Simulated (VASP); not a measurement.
Method: PBE GGA with D3 dispersion (zero damping), VASP's PBE PAW potentials (set 64) (plane waves; VASP).

The input files of a VASP run:

POSCAR:
```
EuS
1
    0.0000000000     2.8520429613     2.8520429613
    2.8520429613     0.0000000000     2.8520429613
    2.8520429613     2.8520429613     0.0000000000
Eu S
1 1
Direct
  0.0000000000   0.0000000000   0.0000000000
  0.5000000000   0.5000000000   0.5000000000
```

**INCAR**
```
SYSTEM = EuS
PREC = Accurate
ENCUT = 520
EDIFF = 1E-7
NELM = 100
ALGO = Normal
LREAL = .FALSE.
LASPH = .TRUE.
ISMEAR = 0
SIGMA = 0.05
GGA = PE
IVDW = 11
LMAXMIX = 6
LWAVE = .FALSE.
LCHARG = .FALSE.
ISIF = 2
```

KPOINTS:
```
Regular mesh
0
Gamma
 8 8 8
```

POTCAR, in this order: Eu_2 S (PBE.64 set). Program: vasp_std.

The 4f electrons are frozen in the core of the lanthanide potential, so 4f levels, which can set the real gap, and their magnetism are missing.

Q: Estimate the energy per atom (σ→0), dispersion energy, pressure, band gap (on the k-mesh).

A: 
* **energy per atom (σ→0)**: -5.528 eV/atom
* **dispersion energy**: -0.497 eV
* **band gap (on the k-mesh)**: 1.74 eV
* **pressure**: 4.20 GPa

OSZICAR:
```
...
DAV:   8    -0.105587651479E+02    0.17420E-02   -0.32654E-02  1033   0.127E+00    0.121E-01
DAV:   9    -0.105590623303E+02   -0.29718E-03   -0.84098E-04   822   0.257E-01    0.102E-01
DAV:  10    -0.105593399626E+02   -0.27763E-03   -0.42488E-04   799   0.155E-01    0.675E-02
DAV:  11    -0.105593334664E+02    0.64961E-05   -0.53146E-05  1073   0.623E-02    0.172E-02
DAV:  12    -0.105593341308E+02   -0.66435E-06   -0.29669E-06   851   0.142E-02    0.156E-02
DAV:  13    -0.105593343960E+02   -0.26520E-06   -0.33616E-07   878   0.570E-03    0.365E-03
DAV:  14    -0.105593344104E+02   -0.14412E-07   -0.89851E-08   633   0.265E-03
   1 F= -.11056042E+02 E0= -.11056042E+02  d E =-.109372E-13
```

The compound is EuS in the rock salt structure. This cell is one point of a volume scan, at 0.94 of the reference volume.
